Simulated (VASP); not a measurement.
Level of theory: PBE GGA, VASP's PBE PAW potentials (set 64) (plane waves; VASP).

Input for VASP

File POSCAR:
```
K2S
5.3763020
  0.0000000000   0.7071068282   0.7071068282
  0.7071068282   0.0000000000   0.7071068282
  0.7071068282   0.7071068282   0.0000000000
K S
2 1
Cart
  0.3535534141   0.3535534141   0.3535534141
  1.0606602424   1.0606602424   1.0606602424
  0.7071068282   0.7071068282   1.4142136565
```

File KPOINTS:
```
Automatic mesh
0
Gamma
5 5 5
0 0 0
```

INCAR:
```
! general
SYSTEM=K2S
PREC  =Accurate
ENCUT =520
LREAL =F
LASPH =T

! electronic loop
EDIFF =1E-7
NELM  =100
ALGO  =Normal

! smearing
ISMEAR=0
SIGMA =0.05

! functional
GGA   =PE

! ions
ISIF  =2

! output
LWAVE =F
LCHARG=F
```

POTCAR, in this order: K_sv S (PBE.64 set). Program: vasp_std.

Question: What does the run give for the energy per atom (σ→0)?

Answer: 
```json
{
 "energy per atom (σ→0)": "-3.135 eV/atom"
}
```

File OSZICAR:
```
...
DAV:  11    -0.940484626700E+01   -0.15311E-03   -0.28905E-03   448   0.177E-01    0.456E-02
DAV:  12    -0.940516944587E+01   -0.32318E-03   -0.11669E-03   360   0.124E-01    0.484E-02
DAV:  13    -0.940515965044E+01    0.97954E-05   -0.81931E-05   496   0.308E-02    0.178E-02
DAV:  14    -0.940515827802E+01    0.13724E-05   -0.26066E-05   408   0.155E-02    0.317E-03
DAV:  15    -0.940515831436E+01   -0.36342E-07   -0.10131E-06   376   0.502E-03    0.322E-03
DAV:  16    -0.940515846299E+01   -0.14862E-06   -0.28839E-07   288   0.234E-03    0.128E-03
DAV:  17    -0.940515851147E+01   -0.48484E-07   -0.87265E-08   352   0.107E-03
   1 F= -.94051585E+01 E0= -.94051585E+01  d E =-.336558E-21
```

The compound is K2S in the antifluorite structure. This cell is one point of a volume scan, at 1.06 of the reference volume.
